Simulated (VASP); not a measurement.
## VASP 6.6.1 run: KH

INCAR

```
LWAVE = .FALSE.
IBRION = -1
EDIFF = 1E-7
LASPH = .TRUE.
LCHARG = .FALSE.
ENCUT = 520
NELM = 120
NELMDL = -12
NSW = 0
ISIF = 2
LREAL = .FALSE.
SIGMA = 0.02
ISMEAR = -1
NBANDS = 12
GGA = PE
PREC = Accurate
```

KPOINTS

```
KPOINTS created by Atomic Simulation Environment
0
Gamma
6 6 6
0 0 0
```

POSCAR

```
K  H
 1.0000000000000000
     0.0283000000000000    2.8841000000000001    2.8837999999999999
     2.8593999999999999    0.0450000000000000    2.8671000000000002
     2.8612000000000002    2.8692000000000002    0.0432000000000000
 K   H
   1   1
Cartesian
  2.8462661300000001  0.0544252300000000  2.8471639300000002
  2.9360181700000001  2.9055259900000001  2.8483201899999999
```

The recommended PBE PAW datasets give the neutral cell 10 valence electrons.

Command

```
mpirun -np 1 vasp_std
```

Task: Predict the outcome of this run.

Result: It converged. Results: gap between bands v and c on the k mesh 3.36 eV; least direct gap on the k mesh 3.43 eV; pressure 0.0 GPa; largest force 0.06 eV/Å. Band v is the last that the valence electrons fill when counted band by band, and c is the next.

OSZICAR

```
N       E                     dE             d eps       ncg     rms          rms(c)
DAV:   1     0.505796931261E+02    0.50580E+02   -0.46154E+03  2696   0.746E+02
DAV:   2    -0.361813641249E+01   -0.54198E+02   -0.52745E+02  3160   0.203E+02
DAV:   3    -0.540456832650E+01   -0.17864E+01   -0.17825E+01  3952   0.287E+01
DAV:   4    -0.545556632015E+01   -0.50998E-01   -0.50961E-01  3592   0.427E+00
DAV:   5    -0.545661771046E+01   -0.10514E-02   -0.10514E-02  3876   0.485E-01
DAV:   6    -0.545663301286E+01   -0.15302E-04   -0.15302E-04  3636   0.444E-02
DAV:   7    -0.545663308308E+01   -0.70226E-07   -0.70236E-07  3764   0.310E-03
DAV:   8    -0.545663308366E+01   -0.57935E-09   -0.58721E-09  2536   0.275E-04
DAV:   9    -0.545663308369E+01   -0.32287E-10   -0.26328E-10  2508   0.820E-05
DAV:  10    -0.545663308370E+01   -0.81855E-11   -0.96191E-11  2044   0.441E-05
DAV:  11    -0.545663308371E+01   -0.61391E-11   -0.43411E-11  2012   0.275E-05
DAV:  12    -0.545663308371E+01    0.22737E-11   -0.21304E-11  1808   0.188E-05    0.420E+00
DAV:  13    -0.492575475170E+01    0.53088E+00   -0.41681E-01  3104   0.250E+00    0.297E+00
DAV:  14    -0.481021159676E+01    0.11554E+00   -0.41155E-01  3336   0.230E+00    0.129E+00
DAV:  15    -0.482360036501E+01   -0.13389E-01   -0.32495E-02  3048   0.994E-01    0.307E-01
DAV:  16    -0.482698699519E+01   -0.33866E-02   -0.65584E-03  3380   0.372E-01    0.240E-01
DAV:  17    -0.482694618925E+01    0.40806E-04   -0.22347E-04  3600   0.947E-02    0.625E-02
DAV:  18    -0.482695593988E+01   -0.97506E-05   -0.57632E-05  3268   0.299E-02    0.669E-03
DAV:  19    -0.482696237361E+01   -0.64337E-05   -0.11772E-05  3176   0.194E-02    0.418E-03
DAV:  20    -0.482696260722E+01   -0.23361E-06   -0.61972E-07  3376   0.495E-03    0.342E-03
DAV:  21    -0.482696247268E+01    0.13454E-06   -0.66039E-08  3848   0.181E-03    0.233E-04
DAV:  22    -0.482696247245E+01    0.22499E-09   -0.78815E-09  1780   0.449E-04
   1 F= -.48269625E+01 E0= -.48269625E+01  d E =-.323406E-12
```

On sound settings PBE gives a gap of 3.36 eV on its mesh and a pressure of 0.0 GPa for the intended cell.

Cost: the VASP run behind this (2 atoms in its input) needed 1.7 min on one MPI rank of Intel Xeon Platinum 8488C. The host was shared with other jobs, which can slow a run.
